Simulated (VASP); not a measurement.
Given:

```yaml
crystal:
  lattice:
    - [0.00000, 2.20506, 2.20506]
    - [2.20506, 0.00000, 2.20506]
    - [2.20506, 2.20506, 0.00000]
  atoms:
    - { symbol: Ta, position: [0.00000, 0.00000, 0.00000] }
    - { symbol: C, position: [0.50000, 0.50000, 0.50000] }
```

The numbers are results of vdW-DF-cx, VASP's PBE PAW potentials (set 64) (plane waves; VASP), not measurements. Run with 520 eV cut-off, 14×14×14 Γ-centred mesh, first-order Methfessel-Paxton smearing of 0.10 eV, potentials Ta_pv C.

Task: Give the stress tensor in GPa (positive for a compressed cell).

Result: 
```
11.07   0.00   0.00
 0.00  11.07   0.00
 0.00   0.00  11.07
```
The pressure is its mean diagonal, 11.07 GPa.

The compound is TaC in the rock salt structure. This cell is one point of a volume scan, at 0.97 of the reference volume. The electron count is odd and the run is not spin-polarised, which forces a metal.
